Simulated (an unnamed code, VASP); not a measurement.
# Cu (linear Cu chain) in two plane-wave programs

Wanted: the spread between two codes on one cell, functional and k mesh. The cell is taken from a series of runs on this material, whose earlier steps may have relaxed, scaled, displaced or heated it; both programs get it as it stands.

Program: the unnamed code. Level of theory: plane waves, with VASP 6.6.1 beside it; PBEsol. Results are calculated unless marked as measured.

## (1) The starting structure

The cell holds 1 atom: 1 Cu. Its edges and angles: a = 7.500 Å, b = 7.500 Å, c = 2.932 Å, α = 90.0°, β = 90.0°, γ = 90.0°. Vacuum lies along a and b. The structure's axis is c.

Structure file:

```xyz
1
Lattice="7.5000 0.0000 0.0000 0.0000 7.5000 0.0000 0.0000 0.0000 2.9319" Properties=species:S:1:pos:R:3
Cu    3.7500    3.7500    0.0000
```

## (2) VASP: single point, PBEsol

A single point takes one fixed geometry, so differences don't come from the geometry; what else differs is listed under the comparison.

Lines of VASP's logs that name or quote its potential files are left out.

Contents of INCAR:

```
SYSTEM = Cu
PREC = Accurate
ENCUT = 600
EDIFF = 1E-06
NELM = 200
ISMEAR = -1
SIGMA = 0.05
LREAL = .FALSE.
ALGO = Normal
GGA = PS
NBANDS = 12
ISPIN = 2
MAGMOM = 0
LASPH = .TRUE.
LMAXMIX = 4
LORBIT = 11
LWAVE = .FALSE.
LCHARG = .FALSE.
ISIF = 2
GGA_COMPAT = .FALSE.
```

Contents of POSCAR:

```
Cu
1.0
    7.5000000000      0.0000000000      0.0000000000
    0.0000000000      7.5000000000      0.0000000000
    0.0000000000      0.0000000000      2.9318799029
Cu
1
Direct
    0.5000000000      0.5000000000      0.0000000000
```

Contents of KPOINTS:

```
Automatic mesh
0
Gamma
1 1 28
0 0 0
```

PAW data sets: Cu (PBE family, release 64).

Launch:

```
$ mpirun -np 1 vasp_std
```

Numbers of over 12 decimals in the logs are rounded to 6 here.

The program printed:

```text
[banner, memory and clock lines left out]
running    1 mpi-ranks, on    1 nodes
 distrk:  each k-point on    1 cores,    1 groups
 distr:  one band on    1 cores,    1 groups

 POSCAR found type information on POSCAR Cu
 POSCAR found :  1 types and       1 ions
|                                                                             |
|               ----> ADVICE to this user running VASP <----                  |
|                                                                             |
|     You enforced a specific xc type in the INCAR file but a different       |
|     [... a line on the potential file left out ...]
|     I HOPE YOU KNOW WHAT YOU ARE DOING!                                     |
|                                                                             |

 LDA part: xc-table for (Slater+PW92), standard interpolation
 POSCAR, INCAR and KPOINTS ok, starting setup
 FFT: planning ... GRIDC
 FFT: planning ... GRID_SOFT
 FFT: planning ... GRID
 WAVECAR not read
 entering main loop
       N       E                     dE             d eps       ncg     rms          rms(c)
DAV:   1     0.601575926362E+02    0.60158E+02   -0.35535E+03   720   0.717E+02
DAV:   2    -0.874930869538E-01   -0.60245E+02   -0.53348E+02   720   0.144E+02
DAV:   3    -0.144570735130E+01   -0.13582E+01   -0.13396E+01   908   0.289E+01
DAV:   4    -0.146148200118E+01   -0.15775E-01   -0.15766E-01   828   0.387E+00
DAV:   5    -0.146184922565E+01   -0.36722E-03   -0.36709E-03   932   0.596E-01    0.308E+00
DAV:   6    -0.157735961373E+01   -0.11551E+00   -0.31573E+00   860   0.318E+01    0.300E+00
DAV:   7    -0.138204814392E+01    0.19531E+00   -0.76891E-01   832   0.160E+01    0.746E-01
DAV:   8    -0.137886052254E+01    0.31876E-02   -0.13581E-01  1008   0.588E+00    0.590E-01
DAV:   9    -0.137619322589E+01    0.26673E-02   -0.42437E-02   884   0.359E+00    0.256E-01
DAV:  10    -0.137533945494E+01    0.85377E-03   -0.30586E-03   896   0.950E-01    0.600E-02
DAV:  11    -0.137529074079E+01    0.48714E-04   -0.24337E-04  1004   0.198E-01    0.425E-03
DAV:  12    -0.137529922632E+01   -0.84855E-05   -0.48044E-05   936   0.902E-02    0.257E-02
DAV:  13    -0.137529399166E+01    0.52347E-05   -0.37098E-05   804   0.102E-01    0.164E-03
DAV:  14    -0.137529543423E+01   -0.14426E-05   -0.37490E-06   892   0.261E-02    0.740E-03
DAV:  15    -0.137529529746E+01    0.13677E-06   -0.47920E-07   564   0.114E-02
   1 F= -.13752953E+01 E0= -.13687970E+01  d E =-.129966E-01  mag=     0.0000
```

OUTCAR, selected parts (step 2):

```text
ion  position               nearest neighbor table
   1  0.500  0.500  0.000-

  LATTYP: Found a simple tetragonal cell.
 ALAT       =     7.5000000000
 C/A-ratio  =     0.3909173204

 Subroutine GETGRP returns: Found 16 space group operations
 (whereof 16 operations were pure point group operations)

The static configuration has the point symmetry D_4h.

 Found     15 irreducible k-points:

   k-points           NKPTS =     15   k-points in BZ     NKDIM =     15   number of bands    NBANDS=     12

   dimension x,y,z NGX =    60 NGY =   60 NGZ =   24
   dimension x,y,z NGXF=   120 NGYF=  120 NGZF=   48

   ENCUT  =  600.0 eV  44.10 Ry    6.64 a.u.  14.98 14.98  5.86*2*pi/ulx,y,z

   NELECT =      11.0000    total number of electrons

 k-points in reciprocal lattice and weights: Automatic mesh
   0.00000000  0.00000000  0.00000000       0.036
   0.00000000  0.00000000  0.03571429       0.071
   0.00000000  0.00000000  0.07142857       0.071
   0.00000000  0.00000000  0.10714286       0.071
   0.00000000  0.00000000  0.14285714       0.071
   0.00000000  0.00000000  0.17857143       0.071
   0.00000000  0.00000000  0.21428571       0.071
   0.00000000  0.00000000  0.25000000       0.071
   0.00000000  0.00000000  0.28571429       0.071
[...]
0.00000000  0.00000000  0.46428571       0.071
   0.00000000  0.00000000  0.50000000       0.036

 average (electrostatic) potential at core
       1 -72.9890

 E-fermi :  -4.2777

 spin component 1
 k-point     1 :       0.0000    0.0000    0.0000
  band No.  band energies     occupation
    ...
      2      -4.7037      0.99980
      3      -4.6927      0.99975
      4      -4.6899      0.99974
      5      -4.4642      0.97657
      6      -4.4642      0.97657
      7      -0.6171      0.00000
      8      -0.6171      0.00000
      9       0.5456      0.00000
     10       1.8772      0.00000
     11       3.7870      0.00000
    ...

 k-point     2 :       0.0000    0.0000    0.0357
  band No.  band energies     occupation
    ...
      2      -4.6981      0.99978
      3      -4.6914      0.99974
      4      -4.6887      0.99973
      5      -4.4722      0.97995
      6      -4.4722      0.97995
      7      -0.5900      0.00000
      8      -0.5900      0.00000
      9       0.5671      0.00000
     10       1.8989      0.00000
     11       3.8098      0.00000
    ...

 k-point     3 :       0.0000    0.0000    0.0714
  band No.  band energies     occupation
    ...
      2      -4.6877      0.99973
      3      -4.6851      0.99971
      4      -4.6812      0.99969
      5      -4.4953      0.98728
      6      -4.4953      0.98728
      7      -0.5094      0.00000
      8      -0.5094      0.00000
      9       0.6315      0.00000
     10       1.9642      0.00000
     11       3.8783      0.00000
    ...

 k-point     4 :       0.0000    0.0000    0.1071
  band No.  band energies     occupation
    ...
      2      -4.6817      0.99969
      3      -4.6792      0.99967
      4      -4.6527      0.99945
      5      -4.5316      0.99380
      6      -4.5316      0.99380
      7      -0.3770      0.00000
      8      -0.3770      0.00000
      9       0.7389      0.00000
     10       2.0731      0.00000
     11       3.9921      0.00000
    ...

 k-point     5 :       0.0000    0.0000    0.1429
  band No.  band energies     occupation
    ...
      2      -4.6737      0.99964
      3      -4.6714      0.99962
      4      -4.6110      0.99873
      5      -4.5779      0.99754
      6      -4.5779      0.99754
      7      -0.1952      0.00000
      8      -0.1952      0.00000
      9       0.8896      0.00000
     10       2.2256      0.00000
     11       4.1510      0.00000
    ...

 k-point     6 :       0.0000    0.0000    0.1786
  band No.  band energies     occupation
    ...
      2      -4.6642      0.99956
      3      -4.6622      0.99954
      4      -4.6310      0.99915
      5      -4.6310      0.99915
      6      -4.5519      0.99586
      7       0.0332      0.00000
      8       0.0332      0.00000
      9       1.0837      0.00000
     10       2.4219      0.00000
     11       4.3545      0.00000
    ...

  Total       -0.0566120     -0.0566120     -3.1107933      0.0000000      0.0000000      0.0000000
  in kB       -0.5499843     -0.5499843    -30.2212923      0.0000000      0.0000000      0.0000000
  external PRESSURE =     -10.4404203 kB  Pullay stress =       0.0000000 kB

  energy-cutoff  :      600.00
  volume of cell :      164.92
      direct lattice vectors                 reciprocal lattice vectors
     7.500000000  0.000000000  0.000000000     0.133333333  0.000000000  0.000000000
     0.000000000  7.500000000  0.000000000     0.000000000  0.133333333  0.000000000
     0.000000000  0.000000000  2.931879903     0.000000000  0.000000000  0.341078091

 POSITION                                       TOTAL-FORCE (eV/Angst)
 -----------------------------------------------------------------------------------
      3.75000      3.75000      0.00000         0.000000      0.000000      0.000000
 -----------------------------------------------------------------------------------
    total drift:                                0.000000      0.000000     -0.000000

  FREE ENERGIE OF THE ION-ELECTRON SYSTEM (eV)
  ---------------------------------------------------
  free  energy   TOTEN  =        -1.3752952975 eV

  energy  without entropy=       -1.3622986760  energy(sigma->0) =       -1.36879699

 total charge
# of ion       s       p       d       tot
------------------------------------------
    1        0.367   0.023   9.356   9.745

 magnetization (x)
# of ion       s       p       d       tot
------------------------------------------
    1        0.000   0.000   0.000   0.000

[... 5 further parts left out ...]
```

This run allows spin, but its moments start at zero, where symmetry between the spins tends to hold them. Its electron count is odd, so without a moment it is a metal by construction.

## (3) the unnamed code: single point, PBEsol

The unnamed code runs on its default PAW (the set named soft_2) files.

The same cell, functional, mesh and smearing now go to the unnamed code, which takes its cutoff from its data sets.

Contents of input.yaml:

```yaml
crystal:
  lattice:
    - [7.5, 0.0, 0.0]
    - [0.0, 7.5, 0.0]
    - [0.0, 0.0, 2.9318799029]
  atoms:
    - { symbol: Cu, position: [0.5, 0.5, 0.0], spin: 0.5 }
magnetization:
  spin_polarized: true
kpoints:
  mp_grid: { grid: [1, 1, 28] }
scf:
  occupations: { method: fermi_dirac, width: 0.05 }
hamiltonian:
  xc: pbesol
output:
  transmission:
    e_range: [-2, 2]
    de: 0.035
    kmesh: [1, 1]
    reduced_basis: true
    leads: [[0, 0]]
  stress: true
```

Launch:

```
$ dft run input.yaml --threads 4 --pin off --max-ram 8192MiB --backend cpu --events-out ev --progress --plain --runs-dir out
```

The program printed:

```text
Engine: dft, x86_64-unknown-linux-gnu
Pseudopotentials: kind: paw
Pseudopotential: Cu, paw, valence charge 19, recommended cutoff 420 eV (normal), Cu.paw
Functional definition: PBEsol
  exchange = pbesol_x
  correlation = pbesol_c
Crystal: 1 atoms, lattice volume = 164.918 Å³
Basis set: ecut = 420 eV, 3249 PW (Γ)
Bands: 14, of which v1, the nominal top of the filled ones, is band 10 counted from 1 (9 counted from 0)
Symmetry: 16 space group operations
Space group: P4/mmm (ITA 123), of the structure as read, at distance tolerance 5.5e-5 Å
Magnetic group: BNS 123.339 (UNI 999), of the structure as read, at distance tolerance 5.5e-5 Å
k-points: 15 of 28
Non-local potential: Cu, projectors of the file, l = 0: 3, l = 1: 2, l = 2: 3, l = 3: 1
PAW form: soft (Blöchl's): semilocal exchange-correlation on the pseudo side does not see the compensation charge
PAW frozen core: Cu, regenerated for the run's functional, and the local potential with it (the file was generated under x = pbe(κ = 0.804, μ = 0.219515), c = pbe(β = 0.066725))
PAW one-centre angular grid: Cu, 590 points (default); XC on 64 Gauss nodes
Initial density: superposition of atomic densities (neutral atoms: chi_scale 0, normalization atom)
Starting moments: Σ|m| = 0.5 μB on 1 of 1 site
Initial wavefunctions: pseudopotential atomic-orbital guess
Functional: x = pbesol(κ = 0.804, μ = 0.123457), c = pbesol(β = 0.046)
SCF iter   1: F=—  HF=-6585.873283 eV  |F-HF|=—  |Δ(HF+E_count)|=         —  Δρ=2.36e-2 (↑2.36e-2 ↓1.13e-2)  dr2=1.29e0  dr2_m=7.29e-2  M=0.312 μB ∫|m|=0.316 μB  β_m=0.30  ethr=3.10e-3  ⟨swp⟩=5.1  Hψ=2355  notcnv=0
preconditioner: auto → LDOS  [metal: Δε(μ)=0.010 eV  Ē_g=5.332 eV  σ=0.050 eV  W_gap=0.05  n_scr=20 (ndim 8)  ℏωp=9.6 eV  f_vac=0.742  D(μ)=4.38/eV (n_scr^D=22)]
spin=Collinear: LDOS preconditioning applied to the charge; magnetization (m = ρ↑ − ρ↓) channel mixes plain (no charge-response kernel on spin).
SCF iter   2: F=—  HF=-6585.763349 eV  |F-HF|=—  |Δ(HF+E_count)|=   1.10e-1  Δρ=1.63e-2 (↑1.63e-2 ↓3.70e-3)  dr2=2.84e-1  dr2_m=1.31e-1  M=0.194 μB ∫|m|=0.196 μB  β_m=0.30  ethr=3.10e-3  ⟨swp⟩=2.0  Hψ=783  notcnv=0  defer=6
SCF iter   3: F=—  HF=-6585.747943 eV  |F-HF|=—  |Δ(HF+E_count)|=   1.54e-2  Δρ=1.20e-2 (↑1.20e-2 ↓6.94e-3)  dr2=6.22e-2  dr2_m=1.31e-1  M=0.119 μB ∫|m|=0.124 μB  β_m=0.30  ethr=1.50e-3  ⟨swp⟩=1.0  Hψ=414  notcnv=0  defer=6
SCF iter   4: F=—  HF=-6585.767322 eV  |F-HF|=—  |Δ(HF+E_count)|=   1.94e-2  Δρ=8.57e-3 (↑8.25e-3 ↓8.57e-3)  dr2=2.94e-3  dr2_m=1.06e-1  M=0.072 μB ∫|m|=0.080 μB  β_m=0.30  ethr=3.27e-4  ⟨swp⟩=2.1  Hψ=576  notcnv=0  defer=6
SCF iter   5: F=—  HF=-6585.781809 eV  |F-HF|=—  |Δ(HF+E_count)|=   1.45e-2  Δρ=8.73e-3 (↑5.45e-3 ↓8.73e-3)  dr2=1.21e-2  dr2_m=7.52e-2  M=0.049 μB ∫|m|=0.052 μB  β_m=0.30  ethr=1.55e-5  ⟨swp⟩=2.0  Hψ=724  notcnv=0  defer=6
SCF iter   6: F=—  HF=-6585.789275 eV  |F-HF|=—  |Δ(HF+E_count)|=   7.47e-3  Δρ=5.85e-3 (↑4.45e-3 ↓5.85e-3)  dr2=2.36e-3  dr2_m=4.01e-2  M=0.045 μB ∫|m|=0.048 μB  β_m=0.30  ethr=1.55e-5  ⟨swp⟩=2.2  Hψ=704  notcnv=0  defer=6
SCF iter   7: F=—  HF=-6585.791208 eV  |F-HF|=—  |Δ(HF+E_count)|=   1.93e-3  Δρ=4.40e-3 (↑3.38e-3 ↓4.40e-3)  dr2=1.26e-3  dr2_m=2.28e-2  M=0.039 μB ∫|m|=0.042 μB  β_m=0.30  ethr=1.24e-5  ⟨swp⟩=2.3  Hψ=537  notcnv=0  defer=6
SCF iter   8: F=—  HF=-6585.792349 eV  |F-HF|=—  |Δ(HF+E_count)|=   1.14e-3  Δρ=3.06e-3 (↑3.06e-3 ↓2.42e-3)  dr2=4.85e-4  dr2_m=1.14e-2  M=0.039 μB ∫|m|=0.041 μB  β_m=0.30  ethr=6.65e-6  ⟨swp⟩=2.0  Hψ=670  notcnv=0  defer=6
Mixer restart at iter 8: flushing history
spin-set hold released at iteration 8 (site moments contracting): the magnetisation degrees of freedom join the quasi-Newton model from the next iteration; the mixer history was flushed
SCF iter   9: F=—  HF=-6585.792930 eV  |F-HF|=—  |Δ(HF+E_count)|=   5.81e-4  Δρ=2.34e-3 (↑2.23e-3 ↓2.34e-3)  dr2=1.55e-5  dr2_m=7.91e-3  M=0.031 μB ∫|m|=0.033 μB  β_m=0.55  ethr=2.55e-6  ⟨swp⟩=1.5  Hψ=528  notcnv=0  defer=6
SCF iter  10: F=—  HF=-6585.794659 eV  |F-HF|=—  |Δ(HF+E_count)|=   1.73e-3  Δρ=1.47e-3 (↑1.47e-3 ↓6.54e-4)  dr2=4.01e-3  dr2_m=2.75e-4  M=0.011 μB ∫|m|=0.012 μB  β_m=0.52  ethr=8.16e-8  ⟨swp⟩=2.6  Hψ=924  notcnv=0  defer=6
SCF iter  11: F=—  HF=-6585.794188 eV  |F-HF|=—  |Δ(HF+E_count)|=   4.71e-4  Δρ=1.30e-4 (↑1.30e-4 ↓4.00e-5)  dr2=2.52e-5  dr2_m=8.84e-6  M=0.001 μB ∫|m|=0.002 μB  β_m=0.61  ethr=8.16e-8  ⟨swp⟩=3.1  Hψ=965  notcnv=0  defer=6
SCF iter  12: F=—  HF=-6585.794212 eV  |F-HF|=—  |Δ(HF+E_count)|=   2.46e-5  Δρ=6.05e-5 (↑4.33e-5 ↓6.05e-5)  dr2=1.41e-5  dr2_m=6.58e-7  M=0.001 μB ∫|m|=0.001 μB  β_m=0.77  ethr=8.16e-8  ⟨swp⟩=2.0  Hψ=607  notcnv=0  defer=6
SCF iter  13: F=—  HF=-6585.794220 eV  |F-HF|=—  |Δ(HF+E_count)|=   8.24e-6  Δρ=1.09e-5 (↑4.84e-6 ↓1.09e-5)  dr2=1.01e-7  dr2_m=8.71e-8  M=0.000 μB ∫|m|=0.000 μB  β_m=0.87  ethr=7.42e-8  ⟨swp⟩=2.0  Hψ=660  notcnv=0  defer=6
SCF iter  14: F=—  HF=-6585.794221 eV  |F-HF|=—  |Δ(HF+E_count)|=   3.96e-7  Δρ=7.91e-6 (↑5.98e-6 ↓7.91e-6)  dr2=1.92e-7  dr2_m=3.50e-9  M=0.000 μB ∫|m|=0.000 μB  β_m=0.86  ethr=5.26e-10  ⟨swp⟩=6.5  Hψ=1818  notcnv=0
SCF iter  15: F=—  HF=-6585.794221 eV  |F-HF|=—  |Δ(HF+E_count)|=   1.23e-8  Δρ=4.08e-6 (↑2.83e-6 ↓4.08e-6)  dr2=4.62e-8  dr2_m=1.06e-9  M=0.000 μB ∫|m|=0.000 μB  β_m=0.73  ethr=5.26e-10  ⟨swp⟩=2.4  Hψ=1391  notcnv=0
SCF iter  16: F=—  HF=-6585.794221 eV  |F-HF|=—  |Δ(HF+E_count)|=   3.38e-9  Δρ=6.42e-7 (↑3.50e-7 ↓6.42e-7)  dr2=8.42e-10  dr2_m=8.84e-11  M=0.000 μB ∫|m|=0.000 μB  β_m=0.86  ethr=2.43e-10  ⟨swp⟩=4.0  Hψ=1432  notcnv=0
SCF iter  17: F=-6585.794221 eV  HF=-6585.794221 eV  |F-HF|=1.09e-11  |Δ(HF+E_count)|=  2.71e-10  Δρ=4.73e-8 (↑4.73e-8 ↓3.98e-8)  dr2=2.08e-12  dr2_m=2.01e-12  M=0.000 μB ∫|m|=0.000 μB  ethr=4.43e-12  ⟨swp⟩=3.5  Hψ=1179  notcnv=0
SCF 1 converged in 17 iterations: F = -6585.794221 eV  dr2 = 2.08e-12
  greatest PAW one-centre occupation: 1.000 electrons in one spin orbital (limit 2), on the Cu atom at site 0 (counted from 0), in its partial waves of l = 0
WARN: the starting moments were not kept: the SCF closed with an absolute magnetisation of 3.8e-6 μB, where they sum to 0.5 μB in size (1 site). That is at most 0.1 of that sum. Measured as dr2_m measures the in/out step, that magnetisation stands 1.9e-12 eV from none, at or under the dr2_threshold of 1.0e-7 eV: it is no larger than a step whose dr2_m would equal this threshold. The system may hold no moment; this SC [...]
transmission: 8 of 48 steps passed
transmission: 12 of 48 steps passed
[...]
transmission: 48 of 48 steps passed
SCF converged after 17 iterations
Magnetization: 0.0000 μB (9.5000 up, 9.5000 down)
Absolute magnetization: 0.0000 μB (∫|ρ↑−ρ↓|, with the PAW one-centre terms)
Spin contamination: 0.0000 ħ² per cell (⟨S²⟩ above its minimum at these occupations)
Per-site moments (μB) at R_I (Å): [(2.0117492509312758e-6, 1.209400)]
Free energy (F): -6585.794221 eV
Harris-Foulkes:  -6585.794221 eV  (|F-HF|=1.09e-11)
Internal energy: -6585.780926 eV  (E = F + TS)
E sigma→0 (E₀):  -6585.787573 eV
Entropy (-TS):   -0.013295 eV (-13.295 meV/atom)
Fermi energy:    -3.625721 eV
--- Per-component energies (eV) ---
  E_band       = -698.176916
  E_kinetic    = 299.326405
  E_local      = -8591.322580  (includes V_loc(G=0)·N_el)
  E_nonlocal   = 410.356416
  E_hartree    = 3885.982846
  E_xc         = -83.076446
  E_vxc        = -107.361884  (∫ρ·V_xc dr)
  E_paw        = -1643.431455  (= ΣΔE_a)
  E_vpaw       = -481.141382  (= ΣTr[D̂ρ^β])
  E_aug_tail   = 0.000255  (compensation charges beyond the density's cutoff)
  E_ewald      = -863.822570
  E_core_change = 0.206202  (= ΣΔE_core)
  E_smearing   = -0.013295  (= −TS)
  E_closure    = -0.000000  (closes the sum)
  Σ components = -6585.794221   (vs F -6585.794221, Δ=0.00e0)
--- Stress (GPa, compression-positive) ---
       -0.099792       0.000000       0.000000
        0.000000      -0.099792       0.000000
        0.000000       0.000000      -3.078835
  P = ⅓ Tr σ = -1.0928 GPa (-10.928 kbar)
--- Band table (eV; the first three rows and the last of 30) ---
  k-point 0 ↑: bands = [... 6 lower, -4.0387, -4.0360, -3.8091, -3.8091, 0.0351, 0.0351, 1.2155, 2.5332]
  k-point 1 ↑: bands = [... 6 lower, -4.0374, -4.0347, -3.8171, -3.8171, 0.0622, 0.0622, 1.2370, 2.5549]
  k-point 2 ↑: bands = [... 6 lower, -4.0311, -4.0283, -3.8403, -3.8403, 0.1429, 0.1429, 1.3013, 2.6202]
  k-point 14 ↓: bands = [... 6 lower, -3.9391, -3.9382, -3.8378, -0.3604, -0.2236, 3.8256, 3.8256, 5.4329]
--- Transmission ---
  basis      : 497 plane waves across, 4 finite elements along
  points     : 1, standing for a mesh of 1 x 1
  filling    : by the input's occupations and mesh, since the crystals that have channels conduct as metals do. If one of these is a semiconductor, that mesh has misplaced its level
  energies   : 115 from -2.000000 to 1.990000 eV about the Fermi level, 0.035000 eV apart; the leads are filled to 0.000000 eV, and channels, transmission and decay are at -0.005000 eV
  crystal 0  : Cu1, at the sites [0, 0], period 2.9319 Å: whole cells are its period
    offset         : up to 0.0000 Å between an atom of the period and one for which it stands
    filled         : 34.6 meV over the level at which it is neutral
    channels       : 1.000000e0 up, 1.000000e0 down
    conductance    : 1.3801e14 S/m² at 300 K; may be off by some 0.0 % by where its bands' edges are placed, 0.5 % from the distance to neutral
```

Elapsed: 41 s, on 4 threads of Intel Xeon Platinum 8488C (Sapphire Rapids), overloaded host.

## (4) Comparison

Known differences besides the potentials themselves: the data sets hold 19 valence electrons in the unnamed code (on its default PAW (the set named soft_2) files) and 11 in VASP; the cutoff is 420 eV in the unnamed code and 600 eV in VASP; the unnamed code makes its cores anew for this functional, VASP keeps those of its PBE data sets. Total energies have different zeros and are not compared.

Compared:

| quantity | unnamed code | VASP | difference |
| --- | --- | --- | --- |
| pressure (GPa) | -1.09 | -1.04 | -0.05 |

## (5) What came out

| Property | Result |
| --- | --- |
| difference in pressure (single point, PBEsol) | -0.049 GPa |

What this shows: The difference in pressure is -0.049 GPa (single point, PBEsol), within the 1 GPa picked in this series as the mark of a large difference. The data sets hold unlike numbers of valence electrons (19 in the unnamed code and 11 in VASP), so part of the differences may come from the potentials. How closely two codes agree says nothing of how well the functional describes the real material.

[Lines on the potential files, build, host, timing and source positions are cut from VASP's logs without a mark.]

[Logs are printed without paths, hosts, clocks, repeated set-up lines and the standing remarks that a program may print on its own settings, such as how far it seeks lower states.]

[Hosts, paths, dates, database ids (printed as entryN), source tags and the programs' standing remarks are cut or masked in the printed files.]

[VASP runs that did not converge can be left out without a line of their own.]
